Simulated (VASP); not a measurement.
Calculation: PBE GGA with D4 dispersion, VASP's PBE PAW potentials (set 64) (plane waves; VASP).

Input for VASP

INCAR:
```
SYSTEM = Cu3Au
PREC = Accurate
ENCUT = 520
EDIFF = 1E-7
NELM = 100
ALGO = Normal
LREAL = .FALSE.
LASPH = .TRUE.
ISMEAR = 1
SIGMA = 0.1
GGA = PE
IVDW = 13
LMAXMIX = 6
LWAVE = .FALSE.
LCHARG = .FALSE.
ISIF = 2
```

File POSCAR:
```
Cu3Au
7.4681190
  0.4999999951   0.0000000000   0.0000000000
  0.0000000000   0.4999999951   0.0000000000
  0.0000000000   0.0000000000   0.4999999951
Cu Au
3 1
Direct
  0.0000000000   0.5000000000   0.5000000000
  0.5000000000   0.0000000000   0.5000000000
  0.5000000000   0.5000000000   0.0000000000
  0.0000000000   0.0000000000   0.0000000000
```

KPOINTS:
```
Automatic mesh
0
Gamma
8 8 8
0 0 0
```

POTCAR, in this order: Cu Au (PBE.64 set). Program: vasp_std.

Output of the run:

File OUTCAR:
```
 ion  position               nearest neighbor table
   1  0.000  0.500  0.500-   2 2.64   3 2.64   4 2.64   3 2.64   4 2.64   2 2.64   4 2.64   4 2.64
                             2 2.64   3 2.64   3 2.64   2 2.64
   2  0.500  0.000  0.500-   1 2.64   3 2.64   4 2.64   3 2.64   4 2.64   1 2.64   3 2.64   3 2.64
                             1 2.64   4 2.64   4 2.64   1 2.64
   3  0.500  0.500  0.000-   1 2.64   2 2.64   4 2.64   1 2.64   2 2.64   2 2.64   4 2.64   2 2.64
                             1 2.64   4 2.64   1 2.64   4 2.64
   4  0.000  0.000  0.000-   1 2.64   2 2.64   3 2.64   1 2.64   2 2.64   1 2.64   3 2.64   1 2.64
                             2 2.64   3 2.64   2 2.64   3 2.64
  LATTYP: Found a simple cubic cell.
 ALAT       =     3.7340594631
 Subroutine PRICEL returns:
 Original cell was already a primitive cell.
 Subroutine GETGRP returns: Found 48 space group operations
The static configuration has the point symmetry O_h .
The dynamic configuration has the point symmetry O_h .
 Subroutine INISYM returns: Found 48 space group operations
 Subroutine IBZKPT returns following result:
 Found     35 irreducible k-points:

 Following reciprocal coordinates:
            Coordinates               Weight
  0.000000  0.000000  0.000000      1.000000
  0.125000  0.000000  0.000000      6.000000
  0.250000  0.000000  0.000000      6.000000
  0.375000  0.000000  0.000000      6.000000
  0.500000  0.000000  0.000000      3.000000
  0.125000  0.125000  0.000000     12.000000
  0.250000  0.125000  0.000000     24.000000
  0.375000  0.125000  0.000000     24.000000
  0.500000  0.125000  0.000000     12.000000
  0.250000  0.250000  0.000000     12.000000
  0.375000  0.250000  0.000000     24.000000
  0.500000  0.250000  0.000000     12.000000
  0.375000  0.375000  0.000000     12.000000
  0.500000  0.375000  0.000000     12.000000
  0.500000  0.500000  0.000000      3.000000
  0.125000  0.125000  0.125000      8.000000
  0.250000  0.125000  0.125000     24.000000
  0.375000  0.125000  0.125000     24.000000
...
```

**OSZICAR**
```
       N       E                     dE             d eps       ncg     rms          rms(c)
DAV:   1     0.357414651821E+03    0.35741E+03   -0.20816E+04  1892   0.275E+03
DAV:   2     0.181948728391E+02   -0.33922E+03   -0.32996E+03  1824   0.446E+02
DAV:   3    -0.160295727496E+02   -0.34224E+02   -0.32841E+02  2300   0.180E+02
DAV:   4    -0.171912796525E+02   -0.11617E+01   -0.11513E+01  2588   0.367E+01
DAV:   5    -0.172037523097E+02   -0.12473E-01   -0.12448E-01  2614   0.324E+00    0.158E+01
DAV:   6    -0.156435595259E+02    0.15602E+01   -0.26148E+01  2092   0.117E+02    0.730E+00
DAV:   7    -0.145813119851E+02    0.10622E+01   -0.68117E+00  2246   0.857E+01    0.512E+00
DAV:   8    -0.145665485677E+02    0.14763E-01   -0.44665E-01  2588   0.865E+00    0.334E+00
DAV:   9    -0.145669737786E+02   -0.42521E-03   -0.30228E-01  2800   0.134E+01    0.196E+00
DAV:  10    -0.145383676443E+02    0.28606E-01   -0.14029E-01  2946   0.102E+01    0.169E-01
DAV:  11    -0.145392926985E+02   -0.92505E-03   -0.12835E-02  2564   0.127E+00    0.229E-01
DAV:  12    -0.145391139350E+02    0.17876E-03   -0.36282E-04  2768   0.252E-01    0.837E-02
DAV:  13    -0.145390743953E+02    0.39540E-04   -0.20772E-04  2776   0.163E-01    0.138E-02
DAV:  14    -0.145390744466E+02   -0.51260E-07   -0.14885E-05  2056   0.422E-02    0.772E-03
DAV:  15    -0.145390745641E+02   -0.11747E-06   -0.38122E-07  1748   0.890E-03    0.203E-03
DAV:  16    -0.145390744612E+02    0.10286E-06   -0.19107E-07  1108   0.143E-02    0.830E-04
DAV:  17    -0.145390743928E+02    0.68464E-07   -0.13707E-07  1184   0.365E-03
   1 F= -.16845208E+02 E0= -.16844649E+02  d E =-.167819E-02
```

OUTCAR:
```
------------------------ aborting loop because EDIFF is reached ----------------------------------------
  Edisp (eV):   -2.30613
  FORCE on cell =-STRESS in cart. coord.  units (eV):
  Direction    XX          YY          ZZ          XY          YZ          ZX
  --------------------------------------------------------------------------------------
  Total       0.00996     0.00996     0.00996    -0.00000     0.00000     0.00000
  in kB       0.30640     0.30640     0.30640    -0.00000     0.00000     0.00000
  external pressure =        0.31 kB  Pullay stress =        0.00 kB
  volume of cell :       52.06
      direct lattice vectors                 reciprocal lattice vectors
     3.734059463  0.000000000  0.000000000     0.267805055  0.000000000  0.000000000
     0.000000000  3.734059463  0.000000000     0.000000000  0.267805055  0.000000000
     0.000000000  0.000000000  3.734059463     0.000000000  0.000000000  0.267805055
  FREE ENERGIE OF THE ION-ELECTRON SYSTEM (eV)
  ---------------------------------------------------
  free  energy   TOTEN  =       -16.8452082501 eV

  energy  without entropy=      -16.8435300622  energy(sigma->0) =      -16.84464885
```
(Selected blocks of OUTCAR.)

OUTCAR:
```
 val. band max:        8.4670008875   @ k =   0.3750   0.3750   0.1250

 cond. band min:       8.5211054820   @ k =   0.2500   0.2500   0.0000


 Fermi energy:         8.5108992647

 k-point     1 :       0.0000    0.0000    0.0000
  band No.  band energies     occupation
      1      -1.3089      2.00000
      2       1.9562      2.00000
      3       1.9562      2.00000
      4       2.7968      2.00000
      5       2.7968      2.00000
      6       2.7968      2.00000
      7       3.8118      2.00000
      8       5.2775      2.00000
      9       5.2775      2.00000
     10       5.2775      2.00000
     11       6.1487      2.00000
     12       6.1487      2.00000
     13       6.7431      2.00000
     14       6.7854      2.00000
     15       6.7854      2.00000
     16       6.8901      2.00000
     17       6.8901      2.00000
     18       6.8901      2.00000
     19       7.0447      2.00000
     20       7.0447      2.00000
     21       7.0447      2.00000
     22       9.6801     -0.00000
     23       9.6801     -0.00000
     24       9.6801     -0.00000
     25      14.4850      0.00000
     26      16.0651      0.00000

 k-point     2 :       0.1250    0.0000    0.0000
  band No.  band energies     occupation
      1      -1.1194      2.00000
      2       2.0270      2.00000
      3       2.0472      2.00000
      4       2.8355      2.00000
      5       2.8430      2.00000
      6       2.8430      2.00000
      7       3.8579      2.00000
      8       5.2266      2.00000
      9       5.3144      2.00000
     10       5.3144      2.00000
     11       6.0840      2.00000
     12       6.1713      2.00000
     13       6.5995      2.00000
     14       6.5995      2.00000
     15       6.6845      2.00000
     16       6.7040      2.00000
     17       6.7470      2.00000
     18       6.8681      2.00000
     19       6.8681      2.00000
     20       6.8902      2.00000
     21       7.0444      2.00000
     22       8.6765     -0.04102
...
```

Unless said otherwise, spin-orbit coupling is left out, though it shifts the bands of the heavy elements here.

The compound is Cu3Au in the L1_2 structure. It was relaxed first.
